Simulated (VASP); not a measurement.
OSZICAR of a VASP run on Mg2Sn (space group Fm-3m):

File OSZICAR:
```
       N       E                     dE             d eps       ncg     rms          rms(c)
DAV:   1     0.744608458565E+02    0.74461E+02   -0.64899E+03   104   0.999E+02
DAV:   2    -0.167801734700E+01   -0.76139E+02   -0.75031E+02   109   0.257E+02
DAV:   3    -0.705010325666E+01   -0.53721E+01   -0.52860E+01   119   0.715E+01
DAV:   4    -0.718672242188E+01   -0.13662E+00   -0.13651E+00   147   0.117E+01
DAV:   5    -0.718942313665E+01   -0.27007E-02   -0.27007E-02   127   0.136E+00    0.359E+00
DAV:   6    -0.689057271608E+01    0.29885E+00   -0.36010E-01   129   0.276E+00    0.206E+00
DAV:   7    -0.681988462980E+01    0.70688E-01   -0.26914E-01   104   0.333E+00    0.555E-01
DAV:   8    -0.682224747045E+01   -0.23628E-02   -0.23820E-02   119   0.202E+00    0.201E-01
DAV:   9    -0.682289658243E+01   -0.64911E-03   -0.56619E-03   114   0.714E-01    0.886E-02
DAV:  10    -0.682264647467E+01    0.25011E-03   -0.51264E-04   119   0.128E-01    0.299E-02
DAV:  11    -0.682265214555E+01   -0.56709E-05   -0.18681E-04   112   0.105E-01    0.163E-02
DAV:  12    -0.682265797419E+01   -0.58286E-05   -0.13083E-05   129   0.252E-02    0.122E-02
DAV:  13    -0.682265809344E+01   -0.11925E-06   -0.86333E-07    77   0.107E-02
   1 F= -.68226581E+01 E0= -.68020729E+01  d E =-.411703E-01
```

Which electronic solver shows in the log?

It is blocked Davidson (ALGO = Normal, or the opening steps of other solvers). The INCAR had ALGO = Normal.

Can the final energy be trusted as converged?

The run converged. It stopped with EDIFF = 1E-6, NELM = 100 (PBE GGA, plane waves, VASP's PBE PAW potentials (set 64)).

The structure comes from a computed database's Mg2Sn entry; how it stands against other phases isn't given here. The cell was scaled from that entry's and not relaxed: it is compressed, with a computed pressure of about 3.3 GPa, so the energy is not that of the equilibrium crystal. The k-mesh is coarse (spacing up to 0.54 per Å, 2π included), so the numbers may not be converged in it. The run is one of a series of settings (KPOINTS 3×3×3 Γ-centred mesh against the base run), some of them coarse on purpose.
